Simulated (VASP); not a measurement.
Level of theory: PBEsol GGA, VASP's PBE PAW potentials (set 64) (plane waves; VASP 6.6.1).

The input files of a VASP run:

File KPOINTS:
```
k-points along high-symmetry lines
10
Line-mode
Reciprocal
  0.000000   0.000000   0.000000 ! GAMMA
  0.500000   0.000000   0.000000 ! M

  0.500000   0.000000   0.000000 ! M
  0.333333   0.333333   0.000000 ! K

  0.333333   0.333333   0.000000 ! K
  0.000000   0.000000   0.000000 ! GAMMA

  0.000000   0.000000   0.000000 ! GAMMA
  0.000000   0.000000   0.500000 ! A

  0.000000   0.000000   0.500000 ! A
  0.500000   0.000000   0.500000 ! L

  0.500000   0.000000   0.500000 ! L
  0.333333   0.333333   0.500000 ! H

  0.333333   0.333333   0.500000 ! H
  0.000000   0.000000   0.500000 ! A

  0.500000   0.000000   0.500000 ! L
  0.500000   0.000000   0.000000 ! M

  0.333333   0.333333   0.500000 ! H
  0.333333   0.333333   0.000000 ! K
```

### INCAR
```
SIGMA=0.05   # width (eV)
SYSTEM=Al
EDIFF=1E-7
LWAVE=.False.
ICHARG=11   # fixed density
LREAL=.False.
NELM=100   # most electronic steps
LORBIT=11   # lm-projected
LCHARG=.False.
GGA=PS
PREC=Accurate
LASPH=.True.   # aspherical one-centre terms
ISMEAR=0
ENCUT=400   # plane-wave cut-off (eV)
ALGO=Normal
```

POSCAR:
```
Al
1
    2.8318740368    -0.0000000000     0.0000000000
   -1.4159370185     2.4524753143    -0.0000000000
   -0.0000000000     0.0000000000     9.3766016504
Al
4
Direct
  1.0000000000   1.0000000000   0.0000000000
  1.0000000000   1.0000000000   0.5000000000
  0.3333330000   0.6666670000   0.2500000000
  0.6666670000   0.3333330000   0.7500000000
```

POTCAR, in this order: Al (PBE.64 set). Program: vasp_std. Read from the step before: CHGCAR.

Output of the run:

### OSZICAR
```
       N       E                     dE             d eps       ncg     rms          rms(c)
DAV:   1     0.239240901475E+01    0.23924E+01   -0.35643E+03  1800   0.718E+02
DAV:   2    -0.166203401220E+02   -0.19013E+02   -0.18038E+02  2506   0.842E+01
DAV:   3    -0.171882242754E+02   -0.56788E+00   -0.51986E+00  2456   0.134E+01
DAV:   4    -0.171933272977E+02   -0.51030E-02   -0.50920E-02  2394   0.130E+00
DAV:   5    -0.171933762608E+02   -0.48963E-04   -0.48950E-04  2438   0.121E-01
DAV:   6    -0.171933773752E+02   -0.11143E-05   -0.11149E-05  2380   0.152E-02
DAV:   7    -0.171933773895E+02   -0.14391E-07   -0.13842E-07  2394   0.197E-03
   1 F= -.17193377E+02 E0= -.17192592E+02  d E =-.157007E-02
```

**OUTCAR**
```
 val. band max:        7.3088428127   @ k =   0.1111   0.0000   0.5000

 cond. band min:       7.3847060679   @ k =   0.3333   0.3333   0.1667



 k-point     1 :       0.0000    0.0000    0.0000
  band No.  band energies     occupation
      1      -3.1338      2.00000
      2      -1.4632      2.00000
      3      -1.4580      2.00000
      4       3.3725      2.00000
      5       3.5245      2.00000
      6      11.2924      0.00000
      7      11.3027      0.00000
      8      19.0567      0.00000
      9      19.1447      0.00000
     10      19.2132      0.00000

 k-point     2 :       0.0556    0.0000    0.0000
  band No.  band energies     occupation
      1      -3.0579      2.00000
      2      -1.3881      2.00000
      3      -1.3830      2.00000
      4       3.4429      2.00000
      5       3.5987      2.00000
      6      11.3542      0.00000
      7      11.3666      0.00000
      8      17.4130      0.00000
      9      18.0332      0.00000
     10      18.7411      0.00000

 k-point     3 :       0.1111    0.0000    0.0000
  band No.  band energies     occupation
      1      -2.8304      2.00000
      2      -1.1633      2.00000
      3      -1.1582      2.00000
      4       3.6539      2.00000
      5       3.8204      2.00000
      6      11.5315      0.00000
      7      11.5541      0.00000
      8      15.3530      0.00000
      9      16.7055      0.00000
     10      16.7977      0.00000

 k-point     4 :       0.1667    0.0000    0.0000
  band No.  band energies     occupation
      1      -2.4520      2.00000
      2      -0.7894      2.00000
      3      -0.7845      2.00000
      4       4.0054      2.00000
      5       4.1869      2.00000
      6      11.7505      0.00000
      7      11.8407      0.00000
      8      13.3866      0.00000
      9      14.6638      0.00000
     10      14.7934      0.00000

 k-point     5 :       0.2222    0.0000    0.0000
  band No.  band energies     occupation
...
```

The density is held fixed in this step, so its total energy and stress have no physical meaning. This Al is a metal: the "val. band max" and "cond. band min" are only the highest filled and lowest empty levels at the sampled k-points, and the space between them is no band gap. The occupations come from filling the k-points of this path alone, so they don't give the crystal's true Fermi level, which must be taken from the self-consistent run on a uniform mesh.

The structure was generated: Al was put into the dhcp type (P6_3/mmc), which need not be its known phase. It was relaxed first.
